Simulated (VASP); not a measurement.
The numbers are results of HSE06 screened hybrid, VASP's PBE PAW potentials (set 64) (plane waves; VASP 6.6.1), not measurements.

Input for VASP

INCAR:
```
# general
SYSTEM    =  CsPbI3
PREC      =  Accurate
ENCUT     =  300
LREAL     =  .FALSE.   # projection in real space or not
LASPH     =  .TRUE.
ISYM      =  3

# electronic loop
EDIFF     =  1E-6   # SCF stop (eV)
NELM      =  100   # most electronic steps
ALGO      =  Normal
LMAXMIX   =  4   # l cut-off of mixed one-centre charges

# smearing
ISMEAR    =  0
SIGMA     =  0.01

# functional
GGA       =  PE
LHFCALC   =  .TRUE.
AEXX      =  0.25
HFSCREEN  =  0.2
PRECFOCK  =  Fast

# ions
ISIF      =  2

# output
LWAVE     =  .FALSE.
LCHARG    =  .FALSE.
```

### KPOINTS
```
Automatic mesh
0
Gamma
3 3 3
0 0 0
```

POSCAR:
```
CsPbI3
6.3422840
  1.0000000000   0.0000000000   0.0000000000
  0.0000000000   1.0000000000   0.0000000000
  0.0000000000   0.0000000000   1.0000000000
Cs Pb I
1 1 3
Cartesian
  0.5000000000   0.5000000000   0.5000000000
  0.0000000000   0.0000000000   0.0000000000
  0.0000000000   0.0000000000   0.5000000000
  0.5000000000   0.0000000000   0.0000000000
  0.0000000000   0.5000000000   0.0000000000
```

POTCAR, in this order: Cs_sv Pb_d I (PBE.64 set). Program: vasp_std.

### Question
Estimate the energy per atom (σ→0).

### Answer

```json
{
  "energy per atom (σ→0)": "-3.377 eV/atom"
}
```

**OSZICAR**
```
...
DAV:  13    -0.168844474538E+02   -0.42165E-04   -0.11447E-04   272   0.585E-02    0.128E-01
DAV:  14    -0.168844718396E+02   -0.24386E-04   -0.58329E-05   228   0.399E-02    0.685E-02
DAV:  15    -0.168844848396E+02   -0.13000E-04   -0.30916E-05   228   0.277E-02    0.377E-02
DAV:  16    -0.168844910992E+02   -0.62596E-05   -0.16306E-05   234   0.196E-02    0.220E-02
DAV:  17    -0.168844940376E+02   -0.29384E-05   -0.86378E-06   198   0.138E-02    0.136E-02
DAV:  18    -0.168844954421E+02   -0.14045E-05   -0.46701E-06   200   0.101E-02    0.909E-03
DAV:  19    -0.168844960728E+02   -0.63066E-06   -0.24188E-06   182   0.712E-03
   1 F= -.16884496E+02 E0= -.16884496E+02  d E =-.257337E-37
```

The structure is the ideal cubic perovskite (Pm-3m) from a computed database's CsPbI3 entry. This is the high-temperature phase, not the ground state, and its octahedra are held untilted here. The cell was not relaxed at this level.
